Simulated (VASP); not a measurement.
These are LDA (Ceperley-Alder, Perdew-Zunger), VASP's LDA PAW potentials (set 64) (plane waves; VASP) values and carry that method's errors.

The input files of a VASP run:

### INCAR
```
SYSTEM = SnTe
PREC = Accurate
ENCUT = 400
EDIFF = 1E-7
NELM = 100
ALGO = Normal
LREAL = .FALSE.
LASPH = .TRUE.
ISMEAR = 1
SIGMA = 0.1
LMAXMIX = 4
LWAVE = .FALSE.
LCHARG = .FALSE.
IBRION = 6
NFREE = 2
POTIM = 0.015
NSW = 1
ISIF = 2
LPHON_DISPERSION = .TRUE.
```

File POSCAR:
```
SnTe
1
    0.0000000000     7.0037057592     7.0037057592
    7.0037057592     0.0000000000     7.0037057592
    7.0037057592     7.0037057592     0.0000000000
Sn Te
8 8
Direct
  0.0000000000   0.0000000000   0.0000000000
  0.0000000000   0.0000000000   0.5000000000
  0.0000000000   0.5000000000   0.0000000000
  0.0000000000   0.5000000000   0.5000000000
  0.5000000000   0.0000000000   0.0000000000
  0.5000000000   0.0000000000   0.5000000000
  0.5000000000   0.5000000000   0.0000000000
  0.5000000000   0.5000000000   0.5000000000
  0.3750000000   0.3750000000   0.3750000000
  0.3750000000   0.3750000000   0.8750000000
  0.3750000000   0.8750000000   0.3750000000
  0.3750000000   0.8750000000   0.8750000000
  0.8750000000   0.3750000000   0.3750000000
  0.8750000000   0.3750000000   0.8750000000
  0.8750000000   0.8750000000   0.3750000000
  0.8750000000   0.8750000000   0.8750000000
```

### KPOINTS
```
Automatic mesh
0
Gamma
4 4 4
0 0 0
```

QPOINTS:
```
k-points along high-symmetry lines
13
Line-mode
Cartesian
  0.000000   0.000000   0.000000 ! GAMMA
  0.000000   0.000000  -0.142782 ! X

  0.000000   0.000000  -0.142782 ! X
  0.035695   0.035695  -0.142782 ! U

  0.107086   0.000000  -0.107086 ! K
  0.000000   0.000000   0.000000 ! GAMMA

  0.000000   0.000000   0.000000 ! GAMMA
  0.071391   0.071391  -0.071391 ! L

  0.071391   0.071391  -0.071391 ! L
  0.071391   0.000000  -0.142782 ! W

  0.071391   0.000000  -0.142782 ! W
  0.000000   0.000000  -0.142782 ! X
```

POTCAR, in this order: Sn_d Te (LDA.64 set). Program: vasp_std.

The run wrote:

OSZICAR:
```
       N       E                     dE             d eps       ncg     rms          rms(c)
DAV:   1     0.145093490944E+04    0.14509E+04   -0.60185E+04  1568   0.150E+03
DAV:   2     0.172838271301E+03   -0.12781E+04   -0.12455E+04  1616   0.403E+02
DAV:   3    -0.466600180821E+02   -0.21950E+03   -0.21001E+03  1760   0.179E+02
DAV:   4    -0.644995267002E+02   -0.17840E+02   -0.17242E+02  1776   0.495E+01
DAV:   5    -0.654148767974E+02   -0.91535E+00   -0.90798E+00  2104   0.102E+01    0.157E+01
DAV:   6    -0.645372776439E+02    0.87760E+00   -0.17361E+00  1880   0.365E+00    0.108E+01
DAV:   7    -0.644664042506E+02    0.70873E-01   -0.81562E-01  2080   0.170E+00    0.123E+00
DAV:   8    -0.644430523177E+02    0.23352E-01   -0.11514E-01  1840   0.117E+00    0.115E+00
DAV:   9    -0.644440390602E+02   -0.98674E-03   -0.20525E-02  1912   0.309E-01    0.701E-01
DAV:  10    -0.644437860493E+02    0.25301E-03   -0.95244E-04  2016   0.100E-01    0.316E-01
DAV:  11    -0.644438661481E+02   -0.80099E-04   -0.53479E-04  1880   0.690E-02    0.254E-01
DAV:  12    -0.644438564596E+02    0.96886E-05   -0.82245E-05  1736   0.212E-02    0.160E-01
DAV:  13    -0.644438463257E+02    0.10134E-04   -0.69115E-05  1936   0.254E-02    0.108E-02
DAV:  14    -0.644438480092E+02   -0.16836E-05   -0.63964E-06  1720   0.742E-03    0.419E-02
DAV:  15    -0.644438479694E+02    0.39872E-07   -0.20206E-07  1256   0.223E-03
   1 F= -.64443848E+02 E0= -.64444079E+02  d E =0.693926E-03
 Found     2 degrees of freedom:
       N       E                     dE             d eps       ncg     rms          rms(c)
DAV:   1    -0.644402982152E+02    0.35498E-02   -0.11088E+00  3912   0.287E+00    0.213E-01
DAV:   2    -0.644434113177E+02   -0.31131E-02   -0.31809E-02  4688   0.599E-01    0.610E-02
DAV:   3    -0.644434665691E+02   -0.55251E-04   -0.80341E-04  4544   0.139E-01    0.536E-02
DAV:   4    -0.644434712317E+02   -0.46626E-05   -0.58161E-05  4824   0.374E-02    0.446E-02
DAV:   5    -0.644434712396E+02   -0.78762E-08   -0.78787E-06  4496   0.131E-02    0.754E-03
DAV:   6    -0.644434709442E+02    0.29537E-06   -0.20333E-06  4272   0.203E-02    0.762E-03
DAV:   7    -0.644434709155E+02    0.28722E-07   -0.42539E-07  3352   0.512E-03
   2 F= -.64443471E+02 E0= -.64443703E+02  d E =0.697530E-03
       N       E                     dE             d eps       ncg     rms          rms(c)
DAV:   1    -0.644334585225E+02    0.10012E-01   -0.33725E+00  3848   0.439E+00    0.348E-01
DAV:   2    -0.644433052298E+02   -0.98467E-02   -0.10112E-01  4656   0.103E+00    0.108E-01
DAV:   3    -0.644434645258E+02   -0.15930E-03   -0.25623E-03  4568   0.214E-01    0.890E-02
DAV:   4    -0.644434737585E+02   -0.92326E-05   -0.15037E-04  4400   0.482E-02    0.660E-02
DAV:   5    -0.644434718332E+02    0.19253E-05   -0.17980E-05  4760   0.270E-02    0.122E-02
DAV:   6    -0.644434708898E+02    0.94333E-06   -0.36363E-06  4912   0.315E-02    0.114E-02
DAV:   7    -0.644434708996E+02   -0.98044E-08   -0.14499E-06  4240   0.805E-03    0.684E-03
DAV:   8    -0.644434708985E+02    0.11642E-08   -0.23577E-07  2856   0.312E-03
   3 F= -.64443471E+02 E0= -.64443703E+02  d E =0.697709E-03
       N       E                     dE             d eps       ncg     rms          rms(c)
DAV:   1    -0.644399381838E+02    0.35327E-02   -0.12186E+00  3656   0.285E+00    0.158E-01
DAV:   2    -0.644435685538E+02   -0.36304E-02   -0.37236E-02  4760   0.675E-01    0.534E-02
DAV:   3    -0.644436103273E+02   -0.41774E-04   -0.75544E-04  4304   0.158E-01    0.350E-02
DAV:   4    -0.644436091855E+02    0.11419E-05   -0.76873E-05  4368   0.441E-02    0.179E-02
DAV:   5    -0.644436070006E+02    0.21848E-05   -0.93515E-06  4648   0.172E-02    0.451E-03
DAV:   6    -0.644436066447E+02    0.35593E-06   -0.26208E-06  4392   0.829E-03    0.421E-03
DAV:   7    -0.644436063902E+02    0.25451E-06   -0.35688E-07  3416   0.274E-03    0.249E-03
DAV:   8    -0.644436061149E+02    0.27526E-06   -0.16121E-07  2912   0.301E-03    0.113E-03
DAV:   9    -0.644436059370E+02    0.17790E-06   -0.24084E-07  3032   0.357E-03    0.283E-04
DAV:  10    -0.644436058709E+02    0.66131E-07   -0.16097E-07  2776   0.267E-03
   4 F= -.64443606E+02 E0= -.64443841E+02  d E =0.706283E-03
       N       E                     dE             d eps       ncg     rms          rms(c)
DAV:   1    -0.644426682390E+02    0.93770E-03   -0.33197E-01  3760   0.102E+00    0.194E-01
DAV:   2    -0.644436224498E+02   -0.95421E-03   -0.11589E-02  4592   0.339E-01    0.533E-02
DAV:   3    -0.644436150973E+02    0.73524E-05   -0.52306E-04  5064   0.158E-01    0.247E-02
DAV:   4    -0.644436070640E+02    0.80334E-05   -0.69501E-05  4168   0.377E-02    0.142E-02
DAV:   5    -0.644436057636E+02    0.13004E-05   -0.99030E-06  4328   0.135E-02    0.502E-03
DAV:   6    -0.644436058698E+02   -0.10621E-06   -0.15193E-06  3992   0.607E-03    0.422E-03
DAV:   7    -0.644436058796E+02   -0.97571E-08   -0.10820E-07  2304   0.189E-03
   5 F= -.64443606E+02 E0= -.64443841E+02  d E =0.706343E-03
```

OUTCAR:
```
------------------------ aborting loop because EDIFF is reached ----------------------------------------
  FORCE on cell =-STRESS in cart. coord.  units (eV):
  Direction    XX          YY          ZZ          XY          YZ          ZX
  --------------------------------------------------------------------------------------
  Total        0.0919790      0.0926649      0.0926649      0.0000000     -0.0730703      0.0000000
  in kB        0.2144793      0.2160788      0.2160788      0.0000000     -0.1703876      0.0000000
  external PRESSURE =       0.2155456 kB  Pullay stress =       0.0000000 kB
  volume of cell :      687.09
      direct lattice vectors                 reciprocal lattice vectors
     0.000000000  7.003705759  7.003705759    -0.071390778  0.071390778  0.071390778
     7.003705759  0.000000000  7.003705759     0.071390778 -0.071390778  0.071390778
     7.003705759  7.003705759  0.000000000     0.071390778  0.071390778 -0.071390778
 POSITION                                       TOTAL-FORCE (eV/Angst)
 -----------------------------------------------------------------------------------
      0.00000      0.00000      0.00000        -0.001184      0.003316      0.003316
      3.50185      3.50185      0.00000        -0.001172      0.003317     -0.003317
      3.50185      0.00000      3.50185        -0.001172     -0.003317      0.003317
      7.00371      3.50185      3.50185        -0.009655      0.008646      0.008646
      0.00000      3.50185      3.50185        -0.001184     -0.003316     -0.003316
      3.50185      7.00371      3.50185        -0.009926      0.008913     -0.008913
      3.50185      3.50185      7.00371        -0.009926     -0.008913      0.008913
      7.00371      7.00371      7.00371        -0.009655     -0.008646     -0.008646
      5.23778      5.25278      5.25278         0.032333      0.000000      0.000000
      8.75463      8.75463      5.25278        -0.002367     -0.001418      0.000074
      8.75463      5.25278      8.75463        -0.002367      0.000074     -0.001418
     12.25649      8.75463      8.75463         0.012455      0.000000      0.000000
      5.25278      8.75463      8.75463         0.012403      0.000000      0.000000
      8.75463     12.25649      8.75463        -0.002367     -0.000074      0.001418
      8.75463      8.75463     12.25649        -0.002367      0.001418     -0.000074
     12.25649     12.25649     12.25649        -0.003848      0.000000      0.000000
 -----------------------------------------------------------------------------------
    total drift:                                0.000072     -0.000000      0.000001
  FREE ENERGIE OF THE ION-ELECTRON SYSTEM (eV)
  ---------------------------------------------------
  free  energy   TOTEN  =       -64.4436058796 eV

  energy  without entropy=      -64.4443122223  energy(sigma->0) =      -64.44384133
```
(Selected blocks of OUTCAR.)

The cell is a 2×2×2 supercell of SnTe in the zinc-blende structure, a hypothetical phase: real SnTe has the rock-salt structure at room temperature. The run finds imaginary phonon modes, so this phase is dynamically unstable at this level.
